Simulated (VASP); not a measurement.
A convergence study with VASP on LiH (rock salt): one setting is varied, all else stays as given below, so the limit is that of these other settings.

```
CELL_PARAMETERS angstrom
      0.00000     2.04000     2.04000
      2.04000     0.00000     2.04000
      2.04000     2.04000     0.00000
ATOMIC_POSITIONS crystal
  Li 0.00000 0.00000 0.00000
  H  0.50000 0.50000 0.50000
```

Computed with PBE GGA, VASP's PBE PAW potentials (set 64) (plane waves; VASP). The tightest run used: 700 eV cut-off, 20×20×20 Γ-centred mesh, Gaussian smearing of 0.050 eV, potentials Li_sv H.

The reference is 20×20×20 mesh, which took about 30 core-seconds. Costs are core time on shared hosts, one run each; read them as rough ratios. Timing noise is as large as the differences among the coarser meshes: that 6×6×6 comes out cheaper than 1×1×1 is such noise.

Of the settings 1×1×1 mesh; 2×2×2 mesh; 3×3×3 mesh; 4×4×4 mesh; 5×5×5 mesh; 6×6×6 mesh; 7×7×7 mesh; 8×8×8 mesh; 9×9×9 mesh; 10×10×10 mesh; 11×11×11 mesh; 12×12×12 mesh; 13×13×13 mesh; 14×14×14 mesh; 15×15×15 mesh; 16×16×16 mesh; 17×17×17 mesh; 18×18×18 mesh; 19×19×19 mesh; 20×20×20 mesh, which is the lowest that keeps the difference from the reference in the stress, largest component (GPa) within 0.5 from there on?

3×3×3 mesh.
```csv
setting,"difference in the stress, largest component (GPa)",cost over the reference
1×1×1 mesh,33.54,about 1/4
2×2×2 mesh,6.58,about 1/4
3×3×3 mesh,0.34,about 1/4
4×4×4 mesh,0.30,about 1/3
5×5×5 mesh,0.00,about 1/3
6×6×6 mesh,0.03,about 1/9
7×7×7 mesh,0.01,about 1/3
8×8×8 mesh,0.01,about 1/3
9×9×9 mesh,0.01,about 1/3
10×10×10 mesh,0.01,about 1/3
11×11×11 mesh,0.00,about 1/3
12×12×12 mesh,0.00,about 1/3
13×13×13 mesh,0.00,within a factor of 2
14×14×14 mesh,0.00,within a factor of 2
15×15×15 mesh,0.00,within a factor of 2
16×16×16 mesh,0.00,within a factor of 2
17×17×17 mesh,0.00,within a factor of 2
18×18×18 mesh,0.00,within a factor of 2
19×19×19 mesh,0.00,within a factor of 2
20×20×20 mesh,0.00,reference
```

Left out are rungs that failed or repeat a setting and relaxations that didn't move; long series are thinned to 24 rows.

The compound is LiH in the rock salt structure. The cell was not relaxed at this level.
